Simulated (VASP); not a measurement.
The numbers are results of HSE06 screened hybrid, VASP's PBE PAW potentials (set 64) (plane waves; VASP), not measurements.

VASP input:

### INCAR
```
SYSTEM = Ga31InAs32
PREC = Normal
ENCUT = 400
EDIFF = 1E-5
NELM = 50
ALGO = Normal
LREAL = Auto
LASPH = .TRUE.
ISMEAR = 0
SIGMA = 0.05
GGA = PE
LMAXMIX = 4
LWAVE = .FALSE.
LCHARG = .FALSE.
NELMIN = 4
ISYM = 0
NELECT = 254.0
HFSCREEN = 0.2
AEXX = 0.25
LHFCALC = .TRUE.
PRECFOCK = Fast
ISIF = 0
```

POSCAR:
```
Ga31InAs32
1.0
 11.5222104216   0.0000000000   0.0000000000
  0.0000000000  11.5222104216   0.0000000000
  0.0000000000   0.0000000000  11.5222104216
Ga As In
31 32 1
Cart
  5.7613817692   0.0011232266   0.0016264222
  8.6421550699   2.8779683603   0.0024785991
  8.6420700025   0.0000831996   2.8805793577
 11.5221430651  11.5217067524  11.5214951781
  2.8822466250   2.8805326685   0.0012474487
  5.7604059278   5.7595642281   0.0014275143
  8.6419596612   8.6417875943  11.5207955529
  2.8819541060   0.0019453996   2.8813664272
  5.7634845703   2.8630587594   2.8628500346
  8.6666722089   5.7675191103   2.8575087514
  5.7606211581   0.0005175811   5.7598141805
  8.6658085133   2.8576964529   5.7652275881
  8.6418497290  11.5217611026   8.6408329677
 11.5216539576   5.7606346472   0.0025454257
  2.8790364692   8.6429457251   0.0026409840
  0.0007526377   2.8808329488   2.8807515790
  2.8599347771   5.7591641113   2.8584574926
  5.7670381306   8.6667687858   2.8564893239
 11.5209850391  11.5214876034   5.7605076079
  2.8582430285   2.8591178823   5.7597122205
  8.6614846448   8.6604851829   5.7617659324
  2.8802609944   0.0003950205   8.6414255089
  5.7648258985   2.8561572284   8.6671029530
  8.6683155389   5.7536723354   8.6694805726
  0.0008758735   8.6423235626   2.8804054990
  0.0005335555   5.7601638796   5.7595483551
  2.8563871795   8.6675519366   5.7648938922
  0.0017159659   2.8787690513   8.6414593657
  2.8498043344   5.7723978654   8.6726619690
  5.7570402879   8.6664791059   8.6678958274
 11.5205042288   8.6432519059   8.6408122323
  7.2024189964   1.4323935507   1.4344488008
 10.0906722176   4.3192544153   1.4329041401
 10.0911375156   1.4319284140   4.3195736900
  1.4404976559   1.4405795673   1.4408173350
  4.3222273058   4.3208498186   1.4415871097
  7.2017543561   7.2019593616   1.4381682498
 10.0818971073  10.0821666809   1.4405919744
  4.3223858203   1.4421463114   4.3218384796
  7.2836393860   4.2490270267   4.2479761470
 10.0840830745   7.2032707643   4.3226203641
  7.2010965393   1.4392707145   7.2014336953
 10.0855478228   4.3203232467   7.2023481682
 10.0819716732   1.4402921423  10.0822071123
  1.4312709083   7.2029928578   1.4329150367
  4.3192045034  10.0925794223   1.4324595315
  1.4403278611   4.3215679726   4.3212214514
  4.2424988442   7.2855586567   4.2430438367
  7.2027103435  10.0834142263   4.3228406930
  1.4312832509   1.4306862771   7.2029462631
  4.2313856803   4.2412012371   7.2961178800
  7.2816510708   7.2795275527   7.2919489184
 10.0894107418  10.0909069504   7.2028496079
  4.3190801684   1.4307450588  10.0924338968
  7.2019237637   4.3194708128  10.0866517462
 10.0929082166   7.2036402435  10.0929536925
  1.4312380446  10.0929237843   4.3194777400
  1.4368285992   7.2035418508   7.2009612063
  4.3210711994  10.0846209497   7.2022575230
  1.4293071399   4.3189416841  10.0946023445
  4.3204198489   7.2036329281  10.0876031789
  7.2032645814  10.0931999279  10.0926980169
  1.4402140090  10.0822653421  10.0822245523
  5.7514974007   5.7607973811   5.7743470489
```

KPOINTS:
```
Automatic mesh
0
Gamma
1 1 1
0 0 0
```

POTCAR, in this order: Ga As In (PBE.64 set). Program: vasp_gam. Read from the step before: WAVECAR.

The run wrote:

OUTCAR:
```
 ion  position               nearest neighbor table
   1  0.500  0.000  0.000-  62 2.48  54 2.48  46 2.48  32 2.49
   2  0.750  0.250  0.000-  32 2.49  55 2.49  44 2.49  33 2.49
   3  0.750  0.000  0.250-  32 2.49  38 2.49  34 2.49  49 2.49
   4  1.000  1.000  1.000-  63 2.49  44 2.49  38 2.49  35 2.50
   5  0.250  0.250  0.000-  54 2.49  60 2.49  36 2.49  35 2.49
   6  0.500  0.500  0.000-  36 2.49  55 2.49  61 2.49  37 2.49
   7  0.750  0.750  1.000-  56 2.49  62 2.49  37 2.49  38 2.50
   8  0.250  0.000  0.250-  46 2.49  57 2.49  35 2.49  39 2.49
   9  0.500  0.248  0.248-  40 2.48  32 2.48  36 2.49  39 2.49
  10  0.752  0.501  0.248-  40 2.48  33 2.48  41 2.49  37 2.49
  11  0.500  0.000  0.500-  39 2.49  49 2.49  59 2.49  42 2.49
  12  0.752  0.248  0.500-  40 2.48  34 2.48  42 2.49  43 2.49
  13  0.750  1.000  0.750-  53 2.49  62 2.49  42 2.49  44 2.50
  14  1.000  0.500  0.000-  60 2.48  33 2.48  56 2.48  45 2.49
  15  0.250  0.750  0.000-  61 2.49  45 2.49  46 2.49  63 2.49
  16  0.000  0.250  0.250-  33 2.49  34 2.49  35 2.49  47 2.49
  17  0.248  0.500  0.248-  45 2.48  48 2.48  36 2.49  47 2.49
  18  0.501  0.752  0.248-  48 2.48  46 2.48  37 2.49  49 2.49
  19  1.000  1.000  0.500-  57 2.48  34 2.48  53 2.49  50 2.49
  20  0.248  0.248  0.500-  51 2.48  50 2.48  47 2.49  39 2.49
  21  0.752  0.752  0.500-  52 2.48  53 2.48  41 2.49  49 2.49
  22  0.250  0.000  0.750-  50 2.49  59 2.49  54 2.49  63 2.49
  23  0.500  0.248  0.752-  51 2.48  54 2.48  42 2.49  55 2.49
  24  0.752  0.499  0.752-  52 2.48  56 2.48  43 2.49  55 2.49
...
```

### OSZICAR
```
       N       E                     dE             d eps       ncg     rms          rms(c)
DAV:   1    -0.315462539581E+03   -0.31546E+03   -0.22089E+01   324   0.124E+01    0.139E+01
DAV:   2    -0.315600911554E+03   -0.13837E+00   -0.64854E-01   369   0.140E+00    0.932E+00
DAV:   3    -0.315553110878E+03    0.47801E-01   -0.31462E-02   378   0.312E-01    0.548E+00
DAV:   4    -0.315539448934E+03    0.13662E-01   -0.13703E-02   360   0.195E-01    0.312E+00
DAV:   5    -0.315542528434E+03   -0.30795E-02   -0.66853E-03   360   0.133E-01    0.178E+00
DAV:   6    -0.315547777166E+03   -0.52487E-02   -0.46197E-03   360   0.116E-01    0.103E+00
DAV:   7    -0.315546796283E+03    0.98088E-03   -0.32729E-03   360   0.102E-01    0.578E-01
DAV:   8    -0.315545189839E+03    0.16064E-02   -0.15778E-03   360   0.774E-02    0.316E-01
DAV:   9    -0.315544797602E+03    0.39224E-03   -0.81668E-04   369   0.504E-02    0.172E-01
DAV:  10    -0.315544855821E+03   -0.58218E-04   -0.41809E-04   360   0.284E-02    0.986E-02
DAV:  11    -0.315545027954E+03   -0.17213E-03   -0.30363E-04   360   0.169E-02    0.684E-02
DAV:  12    -0.315545227431E+03   -0.19948E-03   -0.32240E-04   324   0.142E-02    0.619E-02
DAV:  13    -0.315545434404E+03   -0.20697E-03   -0.40284E-04   360   0.153E-02    0.630E-02
DAV:  14    -0.315545645155E+03   -0.21075E-03   -0.51565E-04   360   0.163E-02    0.659E-02
DAV:  15    -0.315545860875E+03   -0.21572E-03   -0.66040E-04   351   0.173E-02    0.685E-02
DAV:  16    -0.315546085163E+03   -0.22429E-03   -0.83692E-04   360   0.179E-02    0.707E-02
DAV:  17    -0.315546323200E+03   -0.23804E-03   -0.10467E-03   360   0.184E-02    0.726E-02
DAV:  18    -0.315546580940E+03   -0.25774E-03   -0.12895E-03   360   0.187E-02    0.746E-02
DAV:  19    -0.315546864024E+03   -0.28308E-03   -0.15623E-03   369   0.190E-02    0.770E-02
DAV:  20    -0.315547176658E+03   -0.31263E-03   -0.18567E-03   360   0.194E-02    0.799E-02
DAV:  21    -0.315547520344E+03   -0.34369E-03   -0.21584E-03   360   0.199E-02    0.831E-02
DAV:  22    -0.315547892608E+03   -0.37226E-03   -0.24463E-03   360   0.206E-02    0.866E-02
DAV:  23    -0.315548286305E+03   -0.39370E-03   -0.26934E-03   360   0.215E-02    0.900E-02
DAV:  24    -0.315548689542E+03   -0.40324E-03   -0.28710E-03   360   0.224E-02    0.930E-02
DAV:  25    -0.315549086653E+03   -0.39711E-03   -0.29530E-03   360   0.234E-02    0.951E-02
DAV:  26    -0.315549460234E+03   -0.37358E-03   -0.29224E-03   360   0.242E-02    0.960E-02
DAV:  27    -0.315549794016E+03   -0.33378E-03   -0.27760E-03   360   0.248E-02    0.955E-02
DAV:  28    -0.315550075573E+03   -0.28156E-03   -0.25264E-03   369   0.250E-02    0.932E-02
DAV:  29    -0.315550298412E+03   -0.22284E-03   -0.22002E-03   360   0.247E-02    0.894E-02
DAV:  30    -0.315550462398E+03   -0.16399E-03   -0.18314E-03   360   0.240E-02    0.840E-02
DAV:  31    -0.315550573148E+03   -0.11075E-03   -0.14559E-03   369   0.229E-02    0.773E-02
DAV:  32    -0.315550639998E+03   -0.66850E-04   -0.11042E-03   360   0.213E-02    0.697E-02
DAV:  33    -0.315550673907E+03   -0.33909E-04   -0.79810E-04   360   0.194E-02    0.614E-02
DAV:  34    -0.315550685516E+03   -0.11609E-04   -0.54889E-04   360   0.173E-02    0.530E-02
DAV:  35    -0.315550683805E+03    0.17105E-05   -0.35848E-04   369   0.151E-02    0.447E-02
DAV:  36    -0.315550675537E+03    0.82685E-05   -0.22104E-04   324   0.128E-02    0.369E-02
DAV:  37    -0.315550665145E+03    0.10392E-04   -0.12895E-04   234   0.111E-02    0.296E-02
DAV:  38    -0.315550655548E+03    0.95978E-05   -0.72457E-05   207   0.980E-03
   1 F= -.31555066E+03 E0= -.31554715E+03  d E =-.700537E-02
```

OUTCAR:
```
------------------------ aborting loop because EDIFF is reached ----------------------------------------
  volume of cell :     1529.70
      direct lattice vectors                 reciprocal lattice vectors
    11.522210422  0.000000000  0.000000000     0.086788903  0.000000000  0.000000000
     0.000000000 11.522210422  0.000000000     0.000000000  0.086788903  0.000000000
     0.000000000  0.000000000 11.522210422     0.000000000  0.000000000  0.086788903
  FREE ENERGIE OF THE ION-ELECTRON SYSTEM (eV)
  ---------------------------------------------------
  free  energy   TOTEN  =      -315.5506555476 eV

  energy  without entropy=     -315.5436501737  energy(sigma->0) =     -315.54715286

  exchange ACFDT corr.  =         0.00000000  see jH, gK, PRB 81, 115126
```
(Selected blocks of OUTCAR.)

The cell is charged, with a uniform compensating background. The supercell is sampled at Γ alone, which is coarse: total energies, pressure and levels can be off, energies of defects by several tenths of an eV.

The cell is a supercell with a defect, built from GaAs (zinc blende): In_Ga, charge +2. In has as many valence electrons as the Ga it replaces, so the two missing electrons come from the top of the host's valence band, not from a deep level of the defect: this is not a true charge state of In_Ga. The cell's shape comes from a PBE relaxation. The run is not spin-polarised, so no state with unpaired spins was tried.
